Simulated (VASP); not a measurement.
VASP runs on Ga (atoms displaced from the space group 64 structure) share one base input (PBE GGA, plane waves, VASP's PBE PAW potentials (set 64)) and change the settings named in each case.

### KPOINTS
```
Automatic mesh
0
Gamma
7 7 6
0 0 0
```

File POSCAR:
```
Ga
9.1073620
  0.2500183917  -0.4309323600   0.0000000000
  0.2500183917   0.4309323600   0.0000000000
  0.0000000000   0.0000000000   0.5000000000
Ga
4
Cart
  0.2500183917   0.2974295149   0.4595000000
  0.2500183917   0.1335028451   0.2095000000
  0.2500183917  -0.1335028451   0.2905000000
  0.2585465191  -0.2974295149   0.0405000000
```

**INCAR**
```
ALGO = Normal
EDIFF = 1E-6
ENCUT = 400
GGA = PE
ISIF = 2
ISMEAR = 1
LASPH = .TRUE.
LCHARG = .FALSE.
LMAXMIX = 4
LREAL = .FALSE.
LWAVE = .FALSE.
NELM = 100
PREC = Accurate
SIGMA = 0.1
SYSTEM = Ga
```

POTCAR, in this order: Ga_d (PBE.64 set). Program: vasp_std.

| change | E(σ→0) (eV/atom) | pressure (GPa) | largest force (eV/Å) | −TS (eV) | irreducible k-points |
|---|---|---|---|---|---|
| base run | -2.9001 | -0.36 | 0.177 | -0.0013 | 148 |
| KPOINTS 2×2×2 Monkhorst-Pack mesh | -2.9398 | -2.21 | 0.490 | 0.0029 | 4 |
| KPOINTS 5×5×4 Monkhorst-Pack mesh | -2.8811 | -0.53 | 0.185 | -0.0028 | 50 |
| KPOINTS 8×8×7 Monkhorst-Pack mesh | -2.9017 | -0.33 | 0.207 | 0.0005 | 224 |

Left out are runs that ran out of time, are held back, or changed the cell or the kind of run, fixed moments of cells without a moment, rows past the twelfth, gaps on odd meshes, pressures of charged cells and columns that move by less than the noise.

The compound is Ga in the alpha structure. The cell was not relaxed at this level, it is distorted from the ideal structure.
